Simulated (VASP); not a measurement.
These are LDA (Ceperley-Alder, Perdew-Zunger), VASP's LDA PAW potentials (set 64) (plane waves; VASP) values and carry that method's errors.

VASP input:

**INCAR**
```
ALGO = Normal   ! blocked Davidson
LWAVE = .FALSE.
SIGMA = 0.05
LASPH = .TRUE.
LMAXMIX = 4
EDIFF = 1E-7   ! SCF stop (eV)
ENCUT = 400
PREC = Accurate
SYSTEM = MoP
LREAL = .FALSE.
ICHARG = 11
LORBIT = 11
NELM = 100   ! most electronic steps
LCHARG = .FALSE.
ISMEAR = 0   ! Gaussian
```

File KPOINTS:
```
k-points along high-symmetry lines
10
Line-mode
Reciprocal
  0.000000   0.000000   0.000000 ! GAMMA
  0.500000   0.000000   0.000000 ! M

  0.500000   0.000000   0.000000 ! M
  0.333333   0.333333   0.000000 ! K

  0.333333   0.333333   0.000000 ! K
  0.000000   0.000000   0.000000 ! GAMMA

  0.000000   0.000000   0.000000 ! GAMMA
  0.000000   0.000000   0.500000 ! A

  0.000000   0.000000   0.500000 ! A
  0.500000   0.000000   0.500000 ! L

  0.500000   0.000000   0.500000 ! L
  0.333333   0.333333   0.500000 ! H

  0.333333   0.333333   0.500000 ! H
  0.000000   0.000000   0.500000 ! A

  0.500000   0.000000   0.500000 ! L
  0.500000   0.000000   0.000000 ! M

  0.333333   0.333333   0.500000 ! H
  0.333333   0.333333   0.000000 ! K
```

File POSCAR:
```
MoP
1
    3.1919905217     0.0000000000     0.0000000000
   -1.5959952608     2.7643445585     0.0000000000
    0.0000000000     0.0000000000     3.1580193489
Mo P
1 1
Direct
  0.0000000000   0.0000000000   0.0000000000
  0.3333330000   0.6666670000   0.5000000000
```

POTCAR, in this order: Mo_sv P (LDA.64 set). Program: vasp_std. Read from the step before: CHGCAR.

The resulting files:

**OUTCAR**
```
 ion  position               nearest neighbor table
   1  0.000  0.000  0.000-   2 2.43   2 2.43   2 2.43   2 2.43   2 2.43   2 2.43
   2  0.333  0.667  0.500-   1 2.43   1 2.43   1 2.43   1 2.43   1 2.43   1 2.43
  LATTYP: Found a hexagonal cell.
 ALAT       =     3.1919905217
 C/A-ratio  =     0.9893573704
 Subroutine PRICEL returns:
 Original cell was already a primitive cell.
 Subroutine GETGRP returns: Found 12 space group operations
The static configuration has the point symmetry D_3h.
The dynamic configuration has the point symmetry D_3h.
 Subroutine INISYM returns: Found 12 space group operations
   k-points           NKPTS =     90   k-points in BZ     NKDIM =     90   number of bands    NBANDS=     13
   number of dos      NEDOS =    301   number of ions     NIONS =      2
   total plane-waves  NPLWV =  13824
   dimension x,y,z NGX =    24 NGY =   24 NGZ =   24
   dimension x,y,z NGXF=    48 NGYF=   48 NGZF=   48
   ions per type =               1   1
   PREC   = accura    normal or accurate (medium, high low for compatibility)
   ISTART =      0    job   : 0-new  1-cont  2-samecut
   ICHARG =     11    charge: 1-file 2-atom 10-const
   ISPIN  =      1    spin polarized calculation?
   LNONCOLLINEAR =      F non collinear calculations
   LSORBIT =      F    spin-orbit coupling
   INIWAV =      1    electr: 0-lowe 1-rand  2-diag
   ENCUT  =  400.0 eV  29.40 Ry    5.42 a.u.   5.21  5.21  5.15*2*pi/ulx,y,z
   NELM   =    100;   NELMIN=  2; NELMDL= -5     # of ELM steps
   EDIFF  = 0.1E-06   stopping-criterion for ELM
   LREAL  =      F    real-space projection
   NLSPLINE    = F    spline interpolate recip. space projectors
   LMAXMIX     =    4 max onsite mixed and CHGCAR
   VOSKOWN=      0    Vosko Wilk Nusair interpolation
   EDIFFG = 0.1E-05   stopping-criterion for IOM
   NSW    =      0    number of steps for IOM
   NBLOCK =      1;   KBLOCK =      1    inner block; outer block
   IBRION =     -1    ionic relax: 0-MD 1-quasi-New 2-CG
   NFREE  =      0    steps in history (QN), initial steepest desc. (CG)
   ISIF   =      2    stress and relaxation
   ISYM   =      2    0-nonsym 1-usesym 2-fastsym
   TEIN   =    0.0    initial temperature
   TEBEG  =    0.0;   TEEND  =   0.0 temperature during run
   SMASS  =  -3.00    Nose mass-parameter (am)
   PSTRESS=    0.0 pullay stress
   NELECT =      19.0000    total number of electrons
   EFERMI =   0.00;   METHOD = LEGACY
   ISMEAR =     0;   SIGMA  =   0.05  broadening in eV -4-tet -1-fermi 0-gaus
   IALGO  =     38    algorithm
   LDIAG  =      T    sub-space diagonalisation (order eigenvalues)
   IMIX   =      4    mixing-type and parameters
     AMIX     =   0.40;   BMIX     =  1.00
     AMIX_MAG =   1.60;   BMIX_MAG =  1.00
     AMIN     =   0.10
   GGA     = CA    functional components
   VOSKOWN =     0    Vosko Wilk Nusair interpolation
   LHFCALC =     F    Hartree Fock is set to
   LHFONE  =     F    Hartree Fock one center treatment
   AEXX    =    0.0000 exact exchange contribution
   IVDW    =     0    specifies the selected vdW correction
   LEPSILON=     F    determine dielectric tensor
   LRPA    =     F    only Hartree local field effects (RPA)
  energy-cutoff  :      400.00
  volume of cell :       27.87
      direct lattice vectors                 reciprocal lattice vectors
     3.191990522  0.000000000  0.000000000     0.313284138  0.180874703  0.000000000
    -1.595995261  2.764344558  0.000000000     0.000000000  0.361749405  0.000000000
     0.000000000  0.000000000  3.158019349     0.000000000  0.000000000  0.316654171
 k-point     1 :   0.0000 0.0000 0.0000  plane waves:     527
 k-point     2 :   0.0556 0.0000 0.0000  plane waves:     527
 k-point     3 :   0.1111 0.0000 0.0000  plane waves:     511
 k-point     4 :   0.1667 0.0000 0.0000  plane waves:     511
 k-point     5 :   0.2222 0.0000 0.0000  plane waves:     501
 k-point     6 :   0.2778 0.0000 0.0000  plane waves:     507
 k-point     7 :   0.3333 0.0000 0.0000  plane waves:     503
 k-point     8 :   0.3889 0.0000 0.0000  plane waves:     509
 k-point     9 :   0.4444 0.0000 0.0000  plane waves:     507
...
```

### OSZICAR
```
       N       E                     dE             d eps       ncg     rms          rms(c)
DAV:   1     0.106220169474E+03    0.10622E+03   -0.88740E+03  2364   0.115E+03
DAV:   2    -0.161976313047E+02   -0.12242E+03   -0.11984E+03  2675   0.334E+02
DAV:   3    -0.189797347442E+02   -0.27821E+01   -0.27115E+01  2926   0.470E+01
DAV:   4    -0.190001227651E+02   -0.20388E-01   -0.20383E-01  2560   0.419E+00
DAV:   5    -0.190003009892E+02   -0.17822E-03   -0.17820E-03  2900   0.369E-01
DAV:   6    -0.190003039551E+02   -0.29659E-05   -0.29654E-05  2655   0.449E-02
DAV:   7    -0.190003040140E+02   -0.58846E-07   -0.60430E-07  2912   0.566E-03
   1 F= -.19000304E+02 E0= -.18999535E+02  d E =-.153771E-02
```

File OUTCAR:
```
 val. band max:       12.2034380178   @ k =   0.3333   0.3333   0.0000

 cond. band min:      12.2399364116   @ k =   0.5000   0.0000   0.0556



 k-point     1 :       0.0000    0.0000    0.0000
  band No.  band energies     occupation
      1     -48.5299      2.00000
      2     -22.8831      2.00000
      3     -22.6603      2.00000
      4     -22.6603      2.00000
      5      -1.7829      2.00000
      6       7.8921      2.00000
      7       8.8692      2.00000
      8       8.8692      2.00000
      9      11.6343      2.00000
     10      12.5850      0.00000
     11      12.5850      0.00000
     12      16.5462      0.00000
     13      16.5462      0.00000

 k-point     2 :       0.0556    0.0000    0.0000
  band No.  band energies     occupation
      1     -48.5287      2.00000
      2     -22.8815      2.00000
      3     -22.6724      2.00000
      4     -22.6630      2.00000
      5      -1.7235      2.00000
      6       7.8764      2.00000
      7       8.8013      2.00000
      8       8.9215      2.00000
      9      11.2270      2.00000
     10      12.5601      0.00000
     11      13.0371      0.00000
     12      16.2801      0.00000
     13      16.4247      0.00000

 k-point     3 :       0.1111    0.0000    0.0000
  band No.  band energies     occupation
      1     -48.5253      2.00000
      2     -22.8766      2.00000
      3     -22.7067      2.00000
      4     -22.6706      2.00000
      5      -1.5483      2.00000
      6       7.7579      2.00000
      7       8.6939      2.00000
      8       9.0749      2.00000
      9      10.6023      2.00000
     10      12.4895      0.00000
     11      13.7901      0.00000
     12      15.6529      0.00000
     13      16.1139      0.00000

 k-point     4 :       0.1667    0.0000    0.0000
  band No.  band energies     occupation
      1     -48.5202      2.00000
      2     -22.8693      2.00000
      3     -22.7598      2.00000
      4     -22.6827      2.00000
...
```

The density is held fixed in this step, so its total energy and stress have no physical meaning.

The structure comes from a computed database's MoP entry (P-6m2); how it stands against other phases isn't given here. It was relaxed first. The electron count is odd and the run is not spin-polarised, which forces a metal.
